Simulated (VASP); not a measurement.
OSZICAR of a VASP run on Au (fcc):

**OSZICAR**
```
       N       E                     dE             d eps       ncg     rms          rms(c)
DAV:   1     0.459663860740E+02    0.45966E+02   -0.59896E+03  2081   0.110E+03
DAV:   2     0.274031195919E+00   -0.45692E+02   -0.43030E+02  1939   0.199E+02
DAV:   3    -0.101978385455E+00   -0.37601E+00   -0.37567E+00  2245   0.192E+01
DAV:   4    -0.103112531505E+00   -0.11341E-02   -0.11341E-02  2164   0.107E+00
DAV:   5    -0.103120197811E+00   -0.76663E-05   -0.76657E-05  2158   0.851E-02    0.911E+00
DAV:   6     0.114809574901E+00    0.21793E+00   -0.68939E-01  1908   0.815E+00    0.564E+00
DAV:   7     0.133393876149E+00    0.18584E-01   -0.66417E-02  1994   0.258E+00    0.254E+00
DAV:   8     0.135533284236E+00    0.21394E-02   -0.24389E-03  1985   0.589E-01    0.198E-01
DAV:   9     0.135542587631E+00    0.93034E-05   -0.87441E-06  2171   0.371E-02    0.215E-02
DAV:  10     0.135528152289E+00   -0.14435E-04   -0.24509E-05  1933   0.714E-02    0.118E-03
DAV:  11     0.135527983198E+00   -0.16909E-06   -0.63595E-08  1326   0.305E-03
   1 F= 0.13552798E+00 E0= 0.13532695E+00  d E =0.135528E+00
       N       E                     dE             d eps       ncg     rms          rms(c)
DAV:   1    -0.184959381205E+02   -0.18631E+02   -0.43095E+02  1888   0.231E+02    0.546E+01
DAV:   2    -0.187882243623E+01    0.16617E+02   -0.33424E+01  1880   0.551E+01    0.184E+01
DAV:   3    -0.788072514501E-02    0.18709E+01   -0.60375E+00  1911   0.228E+01    0.190E+01
DAV:   4     0.720091107121E-01    0.79890E-01   -0.12105E-01  1961   0.268E+00    0.657E+00
DAV:   5     0.102412000652E+00    0.30403E-01   -0.20101E-01  1996   0.353E+00    0.375E-01
DAV:   6     0.102055173450E+00   -0.35683E-03   -0.22487E-03  1949   0.440E-01    0.890E-02
DAV:   7     0.101702512277E+00   -0.35266E-03   -0.42421E-04  1969   0.204E-01    0.121E-01
DAV:   8     0.101710999028E+00    0.84868E-05   -0.26647E-05  2073   0.447E-02    0.307E-02
DAV:   9     0.101707720208E+00   -0.32788E-05   -0.81956E-06  1931   0.315E-02    0.186E-03
DAV:  10     0.101707757563E+00    0.37355E-07   -0.18587E-07   995   0.494E-03
   2 F= 0.10170776E+00 E0= 0.10183600E+00  d E =-.338202E-01
       N       E                     dE             d eps       ncg     rms          rms(c)
DAV:   1    -0.708849465200E+01   -0.71902E+01   -0.13092E+02  1913   0.118E+02    0.183E+01
DAV:   2    -0.144016170552E+00    0.69445E+01   -0.32969E+01  1889   0.506E+01    0.327E+00
DAV:   3    -0.996425998081E-01    0.44374E-01   -0.39429E-01  1959   0.555E+00    0.182E+00
DAV:   4    -0.107862279100E+00   -0.82197E-02   -0.23005E-02  2025   0.950E-01    0.676E-01
DAV:   5    -0.111508631648E+00   -0.36464E-02   -0.59487E-03  2114   0.472E-01    0.842E-02
DAV:   6    -0.111579382968E+00   -0.70751E-04   -0.99765E-05  2104   0.973E-02    0.349E-02
DAV:   7    -0.111577041413E+00    0.23416E-05   -0.82798E-06  2010   0.311E-02    0.677E-03
DAV:   8    -0.111577717807E+00   -0.67639E-06   -0.17561E-06  1327   0.128E-02
   3 F= -.11157772E+00 E0= -.11159655E+00  d E =-.247106E+00
       N       E                     dE             d eps       ncg     rms          rms(c)
DAV:   1    -0.114972964783E+00   -0.33959E-02   -0.63495E-02  1919   0.275E+00    0.347E-01
DAV:   2    -0.111900488395E+00    0.30725E-02   -0.12308E-02  1896   0.103E+00    0.111E-01
DAV:   3    -0.111837417276E+00    0.63071E-04   -0.37720E-04  1938   0.174E-01    0.867E-02
DAV:   4    -0.111849150865E+00   -0.11734E-04   -0.20716E-05  2018   0.333E-02    0.298E-03
DAV:   5    -0.111848990444E+00    0.16042E-06   -0.32746E-07  1253   0.583E-03
   4 F= -.11184899E+00 E0= -.11186950E+00  d E =-.247377E+00
       N       E                     dE             d eps       ncg     rms          rms(c)
DAV:   1    -0.113666749144E+00   -0.18176E-02   -0.36216E-02  1919   0.208E+00    0.263E-01
DAV:   2    -0.111905559162E+00    0.17612E-02   -0.70129E-03  1896   0.780E-01    0.847E-02
DAV:   3    -0.111869615709E+00    0.35943E-04   -0.21744E-04  1940   0.132E-01    0.662E-02
DAV:   4    -0.111877795854E+00   -0.81801E-05   -0.11740E-05  2008   0.253E-02    0.207E-03
DAV:   5    -0.111877700950E+00    0.94905E-07   -0.19657E-07  1062   0.449E-03
   5 F= -.11187770E+00 E0= -.11189686E+00  d E =-.247406E+00
       N       E                     dE             d eps       ncg     rms          rms(c)
DAV:   1    -0.111877885077E+00   -0.89223E-07   -0.17130E-07   939   0.447E-03    0.473E-04
DAV:   2    -0.111877890914E+00   -0.58365E-08   -0.27506E-08   937   0.157E-03
   6 F= -.11187789E+00 E0= -.11189704E+00  d E =-.189964E-06
       N       E                     dE             d eps       ncg     rms          rms(c)
DAV:   1    -0.111878257444E+00   -0.37237E-06   -0.13004E-06   937   0.125E-02    0.152E-03
DAV:   2    -0.111878231045E+00    0.26399E-07   -0.26322E-07   939   0.469E-03
   7 F= -.11187823E+00 E0= -.11189739E+00  d E =-.530096E-06
       N       E                     dE             d eps       ncg     rms          rms(c)
DAV:   1    -0.111878203255E+00    0.54189E-07   -0.95717E-09   937   0.882E-04    0.440E-04
DAV:   2    -0.111878183607E+00    0.19648E-07   -0.22618E-10   936   0.157E-04
   8 F= -.11187818E+00 E0= -.11189734E+00  d E =0.474387E-07
       N       E                     dE             d eps       ncg     rms          rms(c)
DAV:   1    -0.111878158773E+00    0.44481E-07   -0.24411E-10   936   0.156E-04    0.697E-06
DAV:   2    -0.111878158002E+00    0.77091E-09   -0.15847E-11   936   0.393E-05
   9 F= -.11187816E+00 E0= -.11189732E+00  d E =0.730429E-07
       N       E                     dE             d eps       ncg     rms          rms(c)
DAV:   1    -0.111878163193E+00   -0.44198E-08   -0.30456E-10   936   0.192E-04    0.224E-05
DAV:   2    -0.111878163085E+00    0.10800E-09   -0.61351E-11   936   0.714E-05
  10 F= -.11187816E+00 E0= -.11189732E+00  d E =0.679602E-07
       N       E                     dE             d eps       ncg     rms          rms(c)
DAV:   1    -0.111878172900E+00   -0.97073E-08   -0.11366E-09   936   0.372E-04    0.446E-05
DAV:   2    -0.111878173204E+00   -0.30309E-09   -0.23746E-10   936   0.140E-04
  11 F= -.11187817E+00 E0= -.11189734E+00  d E =0.578418E-07
       N       E                     dE             d eps       ncg     rms          rms(c)
DAV:   1    -0.111878191135E+00   -0.18234E-07   -0.45325E-09   936   0.744E-04    0.894E-05
DAV:   2    -0.111878192504E+00   -0.13696E-08   -0.94602E-10   936   0.280E-04
  12 F= -.11187819E+00 E0= -.11189736E+00  d E =0.385411E-07
       N       E                     dE             d eps       ncg     rms          rms(c)
DAV:   1    -0.111878229407E+00   -0.38272E-07   -0.18125E-08   936   0.149E-03    0.179E-04
DAV:   2    -0.111878232514E+00   -0.31076E-08   -0.37833E-09   936   0.560E-04
  13 F= -.11187823E+00 E0= -.11189740E+00  d E =-.146883E-08
       N       E                     dE             d eps       ncg     rms          rms(c)
DAV:   1    -0.111878305687E+00   -0.76281E-07   -0.72494E-08   936   0.298E-03    0.358E-04
DAV:   2    -0.111878311593E+00   -0.59055E-08   -0.15132E-08   936   0.112E-03
  14 F= -.11187831E+00 E0= -.11189748E+00  d E =-.805474E-07
       N       E                     dE             d eps       ncg     rms          rms(c)
DAV:   1    -0.111878465008E+00   -0.15932E-06   -0.28997E-07   936   0.595E-03    0.716E-04
DAV:   2    -0.111878466540E+00   -0.15319E-08   -0.60526E-08   936   0.224E-03
  15 F= -.11187847E+00 E0= -.11189764E+00  d E =-.235494E-06
       N       E                     dE             d eps       ncg     rms          rms(c)
DAV:   1    -0.111878801013E+00   -0.33601E-06   -0.11599E-06   936   0.119E-02    0.143E-03
DAV:   2    -0.111878775748E+00    0.25265E-07   -0.24209E-07   936   0.448E-03
  16 F= -.11187878E+00 E0= -.11189797E+00  d E =-.544703E-06
       N       E                     dE             d eps       ncg     rms          rms(c)
DAV:   1    -0.111879552456E+00   -0.75144E-06   -0.46697E-06  1782   0.238E-02    0.293E-03
DAV:   2    -0.111879380821E+00    0.17164E-06   -0.96027E-07   937   0.912E-03
  17 F= -.11187938E+00 E0= -.11189860E+00  d E =-.114978E-05
       N       E                     dE             d eps       ncg     rms          rms(c)
DAV:   1    -0.111881365533E+00   -0.18131E-05   -0.18741E-05  1893   0.476E-02    0.585E-03
DAV:   2    -0.111880531254E+00    0.83428E-06   -0.38546E-06  1324   0.183E-02
  18 F= -.11188053E+00 E0= -.11189980E+00  d E =-.230021E-05
       N       E                     dE             d eps       ncg     rms          rms(c)
DAV:   1    -0.111886225650E+00   -0.48601E-05   -0.75032E-05  1928   0.953E-02    0.117E-02
DAV:   2    -0.111882603682E+00    0.36220E-05   -0.15460E-05  1803   0.365E-02    0.509E-03
DAV:   3    -0.111882271399E+00    0.33228E-06   -0.50896E-07   936   0.637E-03
  19 F= -.11188227E+00 E0= -.11190164E+00  d E =-.404035E-05
```

### Question
Which electronic solver shows in the log?

### Answer
It is blocked Davidson (ALGO = Normal, or the opening steps of other solvers). The INCAR had ALGO = Normal.

### Question
Can the final energy be trusted as converged?

### Answer
The run converged. It stopped with EDIFF = 1E-6, NELM = 100, NSW = 60 and EDIFFG = -0.01 after 19 ionic steps (vdW-DF2, plane waves, VASP's PBE PAW potentials (set 64)). Energy and stress use the plane-wave basis of the starting cell, and the volume grew from 16.98 to 20.40 Å^3, so the final energy should be taken from a fresh run in the relaxed cell.

The crystal is elemental Au in the fcc structure. This run relaxes it. Symmetry was kept, so distortions that lower it aren't found.
